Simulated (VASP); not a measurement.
A run of VASP 6.6.1 is set up as follows.

File INCAR:

```
SYSTEM = MoN2
ALGO = Normal ; EDIFF = 1E-7
EDIFFG = -0.002 ; ENCUT = 520
GGA = PE ; IBRION = 2
ISIF = 3 ; ISMEAR = 0
IVDW = 12 ; KPAR = 4
LASPH = .True. ; LCHARG = .False.
LREAL = .False. ; LWAVE = .False.
NELM = 80 ; NSW = 80
PREC = Accurate ; SIGMA = 0.02
```

The input KPOINTS:

```
k-points
0
Gamma
  12 12 12
  0 0 0
```

The input POSCAR:

```
MoN2                                    
1.0
    1.5370719908      0.8874289241      3.8504489742
   -1.5370719908      0.8874289241      3.8504489742
   -0.0000000000     -1.7748578560      3.8504489737
  Mo              N             
     1     2
Direct
     0.0074884549759598    0.0074884549759598    0.0074884549761873
     0.2373893850837528    0.2373893850837528    0.2373893850840117
     0.4151221599402910    0.4151221599402910    0.4151221599398046
```

Potentials or basis: VASP PAW PBE potentials, release 64 (Mo_sv, N).

Command:

```console
$ cat potpaw_PBE.64/Mo_sv/POTCAR potpaw_PBE.64/N/POTCAR > POTCAR
$ mpirun -np 4 vasp_std > vasp.out
```

**Question.** What does it give for the relaxed volume?

**Answer.** 10.52 Å³/atom.

**Question.** What does it give for the dispersion energy per atom?

**Answer.** -0.304 eV.

Step by step:
```tsv
step	energy change (eV)	largest force (eV/Å)	pressure (GPa)	volume (Å³)
1	0.0000	0.0034	0.37	31.51
2	0.0000	0.0668	-0.69	31.62
3	-0.0001	0.0307	-0.11	31.56
4	-0.0002	0.0144	-0.04	31.56
5	-0.0002	0.0136	-0.01	31.56
6	-0.0002	0.0064	-0.01	31.56
7	-0.0002	0.0067	-0.01	31.56
8	-0.0002	0.0018	-0.03	31.56
9	-0.0002	0.0015	-0.05	31.56
10	-0.0002	0.0016	0.02	31.55
```

Caveat: pairwise dispersion overbinds metals, which lowers pressure and volume.

The PBE+D3(BJ) cell relaxation behind this (3 atoms in its input) needed 1.9 min (wall time) on 4 MPI ranks of Intel Xeon Platinum 8375C (Ice Lake). The host was shared with other jobs, which can slow a run.
